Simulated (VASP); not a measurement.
Method: PBEsol GGA, VASP's PBE PAW potentials (set 64) (plane waves; VASP).

VASP ran on this input.

File POSCAR:
```
HgS
1.0
  0.0000000000   2.9439770392   2.9439770392
  2.9439770392   0.0000000000   2.9439770392
  2.9439770392   2.9439770392   0.0000000000
Hg S
1 1
Direct
  0.0000000000   0.0000000000   0.0000000000
  0.2500000000   0.2500000000   0.2500000000
```

### KPOINTS
```
Automatic mesh
0
Gamma
11 11 11
0 0 0
```

### INCAR
```
ALGO = Normal
EDIFF = 1E-6
EDIFFG = -0.02
ENCUT = 500
GGA = PS
IBRION = 2
ISIF = 3
ISMEAR = 1
LASPH = .TRUE.
LCHARG = .FALSE.
LMAXMIX = 6
LREAL = .FALSE.
LWAVE = .FALSE.
NELM = 100
NSW = 40
PREC = Accurate
SIGMA = 0.1
SYSTEM = HgS
```

POTCAR, in this order: Hg S (PBE.64 set). Program: vasp_std.

What VASP printed:

OSZICAR:
```
       N       E                     dE             d eps       ncg     rms          rms(c)
DAV:   1     0.111792245042E+03    0.11179E+03   -0.85838E+03  1456   0.121E+03
DAV:   2    -0.925823169174E+00   -0.11272E+03   -0.10695E+03  1671   0.285E+02
DAV:   3    -0.565196419906E+01   -0.47261E+01   -0.46996E+01  1751   0.600E+01
DAV:   4    -0.568955853593E+01   -0.37594E-01   -0.37586E-01  1651   0.554E+00
DAV:   5    -0.569009323262E+01   -0.53470E-03   -0.53469E-03  1741   0.658E-01    0.104E+01
DAV:   6    -0.529273277759E+01    0.39736E+00   -0.86532E-01  2179   0.149E+01    0.790E+00
DAV:   7    -0.528208452683E+01    0.10648E-01   -0.16142E-01  1496   0.344E+00    0.345E+00
DAV:   8    -0.527859495982E+01    0.34896E-02   -0.20161E-02  1621   0.210E+00    0.242E-01
DAV:   9    -0.527820572371E+01    0.38924E-03   -0.23541E-03  1671   0.833E-01    0.649E-02
DAV:  10    -0.527822634423E+01   -0.20621E-04   -0.19594E-04  1581   0.142E-01    0.638E-02
DAV:  11    -0.527822848986E+01   -0.21456E-05   -0.66912E-06  1761   0.219E-02    0.539E-02
DAV:  12    -0.527823462264E+01   -0.61328E-05   -0.16010E-05  1491   0.551E-02    0.240E-02
DAV:  13    -0.527823406961E+01    0.55304E-06   -0.44766E-06  1661   0.160E-02
   1 F= -.52782341E+01 E0= -.52782801E+01  d E =-.527823E+01
```

File OUTCAR:
```
------------------------ aborting loop because EDIFF is reached ----------------------------------------
  FORCE on cell =-STRESS in cart. coord.  units (eV):
  Direction    XX          YY          ZZ          XY          YZ          ZX
  --------------------------------------------------------------------------------------
  Total       -0.0086401     -0.0086401     -0.0086401      0.0000000      0.0000000      0.0000000
  in kB       -0.2712661     -0.2712661     -0.2712661      0.0000000      0.0000000      0.0000000
  external PRESSURE =      -0.2712661 kB  Pullay stress =       0.0000000 kB
  volume of cell :       51.03
      direct lattice vectors                 reciprocal lattice vectors
     0.000000000  2.943977039  2.943977039    -0.169838281  0.169838281  0.169838281
     2.943977039  0.000000000  2.943977039     0.169838281 -0.169838281  0.169838281
     2.943977039  2.943977039  0.000000000     0.169838281  0.169838281 -0.169838281
  FREE ENERGIE OF THE ION-ELECTRON SYSTEM (eV)
  ---------------------------------------------------
  free  energy   TOTEN  =        -5.2782340696 eV

  energy  without entropy=       -5.2783720661  energy(sigma->0) =       -5.27828007

 reached required accuracy - stopping structural energy minimisation
```
(Selected blocks of OUTCAR.)

The compound is HgS in the zinc blende structure, metacinnabar; cinnabar is the stable form. It was relaxed first.
